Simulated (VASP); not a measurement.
CsAu (space group Pm-3m): the formation energy from VASP (plane waves, PAW) at several levels of theory. The references are the elements' solids at the same level; no temperature or zero-point terms are added.   Spin-orbit coupling is left out, which shifts such energies by up to tenths of an eV for the heavy elements here.

```json
[
 {"level": "PBEsol", "formation energy (eV/atom)": "-0.172"},
 {"level": "r2SCAN", "formation energy (eV/atom)": "-0.365"}
]
```

The cell of the PBEsol run:

```
AuCs
1.0
    4.17101     0.00000     0.00000
    0.00000     4.17101     0.00000
    0.00000     0.00000     4.17101
Cs Au
1 1
Direct
  0.00000   0.00000   0.00000
  0.50000   0.50000   0.50000
```

Only levels that ran to the end are used. Left out are those held back, those with too coarse a band path, GW runs whose mesh misses a band edge, hybrids' fits of cells that aren't cubic and levels without matching references; a question may draw on a part of the rest.
